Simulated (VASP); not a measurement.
All values below come from SCAN meta-GGA, VASP's PBE PAW potentials (set 64) (plane waves; VASP 6.6.1).

Input for VASP

File KPOINTS:
```
Automatic mesh
0
Gamma
14 14 14
0 0 0
```

INCAR:
```
! general
SYSTEM   =  NbN
PREC     =  Accurate
ENCUT    =  520
LREAL    =  .False.
LASPH    =  .True.

! electronic loop
EDIFF    =  1E-7   ! SCF stop (eV)
NELM     =  100   ! most electronic steps
ALGO     =  Normal   ! blocked Davidson
LMAXMIX  =  4   ! l cut-off of mixed one-centre charges
LMIXTAU  =  .True.

! smearing
ISMEAR   =  1   ! Methfessel-Paxton
SIGMA    =  0.1   ! width (eV)

! functional
METAGGA  =  SCAN

! ions
ISIF     =  2

! output
LWAVE    =  .False.
LCHARG   =  .False.
```

### POSCAR
```
NbN
3.1737670
  0.0000000000   0.7071068804   0.7071068804
  0.7071068804   0.0000000000   0.7071068804
  0.7071068804   0.7071068804   0.0000000000
Nb N
1 1
direct
  0.0000000000   0.0000000000   0.0000000000
  0.5000000000   0.5000000000   0.5000000000
```

POTCAR, in this order: Nb_sv N (PBE.64 set). Program: vasp_std.

What VASP printed:

File OSZICAR:
```
       N       E                     dE             d eps       ncg     rms          rms(c)
DAV:   1     0.138707543099E+03    0.13871E+03   -0.10608E+04  2704   0.147E+03
DAV:   2    -0.454132022058E+02   -0.18412E+03   -0.17804E+03  3189   0.512E+02
DAV:   3    -0.554058926675E+02   -0.99927E+01   -0.97313E+01  3957   0.101E+02
DAV:   4    -0.560268336697E+02   -0.62094E+00   -0.61829E+00  4093   0.245E+01
DAV:   5    -0.560518704012E+02   -0.25037E-01   -0.25020E-01  4025   0.397E+00    0.136E+01
DAV:   6    -0.435097783242E+02    0.12542E+02   -0.17390E+01  4545   0.520E+01    0.359E+00
DAV:   7    -0.447441714613E+02   -0.12344E+01   -0.15325E+00  3656   0.160E+01    0.189E+00
DAV:   8    -0.445771329888E+02    0.16704E+00   -0.51276E-01  3796   0.876E+00    0.103E+00
DAV:   9    -0.446781198335E+02   -0.10099E+00   -0.21278E-01  3384   0.463E+00    0.405E-01
DAV:  10    -0.446952926788E+02   -0.17173E-01   -0.70088E-02  2944   0.328E+00    0.609E-02
DAV:  11    -0.447082578980E+02   -0.12965E-01   -0.17792E-02  2784   0.186E+00    0.466E-02
DAV:  12    -0.447088976044E+02   -0.63971E-03   -0.11287E-03  3637   0.426E-01    0.197E-02
DAV:  13    -0.447086221454E+02    0.27546E-03   -0.49168E-04  3103   0.316E-01    0.199E-02
DAV:  14    -0.447086614102E+02   -0.39265E-04   -0.40943E-05  3474   0.905E-02    0.128E-02
DAV:  15    -0.447087029845E+02   -0.41574E-04   -0.16430E-05  3401   0.471E-02    0.469E-03
DAV:  16    -0.447087404259E+02   -0.37441E-04   -0.10136E-05  2900   0.461E-02    0.213E-03
DAV:  17    -0.447087374144E+02    0.30115E-05   -0.15844E-06  3189   0.176E-02    0.151E-03
DAV:  18    -0.447087424704E+02   -0.50560E-05   -0.16159E-06  2809   0.176E-02    0.139E-03
DAV:  19    -0.447087510047E+02   -0.85344E-05   -0.45953E-07  3783   0.678E-03    0.369E-04
DAV:  20    -0.447087512158E+02   -0.21108E-06   -0.25176E-08  1497   0.209E-03    0.167E-04
DAV:  21    -0.447087505117E+02    0.70409E-06   -0.58358E-09  1432   0.122E-03    0.133E-04
DAV:  22    -0.447087494974E+02    0.10143E-05   -0.74594E-09  1417   0.133E-03    0.120E-04
DAV:  23    -0.447087491538E+02    0.34369E-06   -0.24739E-09  1397   0.910E-04    0.542E-05
DAV:  24    -0.447087491975E+02   -0.43717E-07   -0.86899E-10  1407   0.475E-04
   1 F= -.44708749E+02 E0= -.44708622E+02  d E =-.380847E-03
```

### OUTCAR
```
------------------------ aborting loop because EDIFF is reached ----------------------------------------
  FORCE on cell =-STRESS in cart. coord.  units (eV):
  Direction    XX          YY          ZZ          XY          YZ          ZX
  --------------------------------------------------------------------------------------
  Total       -2.3531170     -2.3531170     -2.3531170     -0.0000000     -0.0000000      0.0000000
  in kB     -166.7799354   -166.7799354   -166.7799354     -0.0000000     -0.0000000      0.0000000
  external PRESSURE =    -166.7799354 kB  Pullay stress =       0.0000000 kB
  volume of cell :       22.61
      direct lattice vectors                 reciprocal lattice vectors
     0.000000000  2.244192482  2.244192482    -0.222797289  0.222797289  0.222797289
     2.244192482  0.000000000  2.244192482     0.222797289 -0.222797289  0.222797289
     2.244192482  2.244192482  0.000000000     0.222797289  0.222797289 -0.222797289
 POSITION                                       TOTAL-FORCE (eV/Angst)
 -----------------------------------------------------------------------------------
      0.00000      0.00000      0.00000         0.000000     -0.000000     -0.000000
      2.24419      2.24419      2.24419        -0.000000      0.000000      0.000000
 -----------------------------------------------------------------------------------
    total drift:                                0.000000     -0.000000     -0.000000
  FREE ENERGIE OF THE ION-ELECTRON SYSTEM (eV)
  ---------------------------------------------------
  free  energy   TOTEN  =       -44.7087491975 eV

  energy  without entropy=      -44.7083683505  energy(sigma->0) =      -44.70862225
```
(Selected blocks of OUTCAR.)

### OUTCAR
```
 val. band max:       13.0175637623   @ k =   0.0000   0.0000   0.0000

 cond. band min:      13.0840738055   @ k =   0.2143   0.1429   0.0000


 Fermi energy:        13.0228128903

 k-point     1 :       0.0000    0.0000    0.0000
  band No.  band energies     occupation
      1     -45.4698      2.00000
      2     -20.3682      2.00000
      3     -20.3674      2.00000
      4     -20.3673      2.00000
      5      -5.3043      2.00000
      6       9.6420      2.00000
      7       9.6420      2.00000
      8       9.6420      2.00000
      9      11.1458      2.00000
     10      11.1458      2.00000
     11      11.1464      2.00000
     12      13.0174      1.09093
     13      13.0176      1.08871

 k-point     2 :       0.0714    0.0000    0.0000
  band No.  band energies     occupation
      1     -45.4646      2.00000
      2     -20.4139      2.00000
      3     -20.3718      2.00000
      4     -20.3712      2.00000
      5      -5.2051      2.00000
      6       9.0724      2.00000
      7       9.2248      2.00000
      8       9.2248      2.00000
      9      11.3218      2.00000
     10      11.3222      2.00000
     11      11.4312      2.00000
     12      13.4938     -0.00000
     13      13.4939     -0.00000

 k-point     3 :       0.1429    0.0000    0.0000
  band No.  band energies     occupation
      1     -45.4500      2.00000
      2     -20.5416      2.00000
      3     -20.3825      2.00000
      4     -20.3820      2.00000
      5      -4.9239      2.00000
      6       7.9749      2.00000
      7       8.4307      2.00000
      8       8.4307      2.00000
      9      11.7131      2.00000
     10      11.7136      2.00000
     11      11.8535      2.00000
     12      14.5816     -0.00000
     13      14.5817     -0.00000

 k-point     4 :       0.2143    0.0000    0.0000
  band No.  band energies     occupation
      1     -45.4288      2.00000
      2     -20.7212      2.00000
      3     -20.3981      2.00000
...
```

The compound is NbN in the rock salt structure, the cubic δ form, which competes with hexagonal ones. This cell is one point of a volume scan, at 1.06 of the reference volume. VASP warned that the highest band is occupied, so more bands are needed.
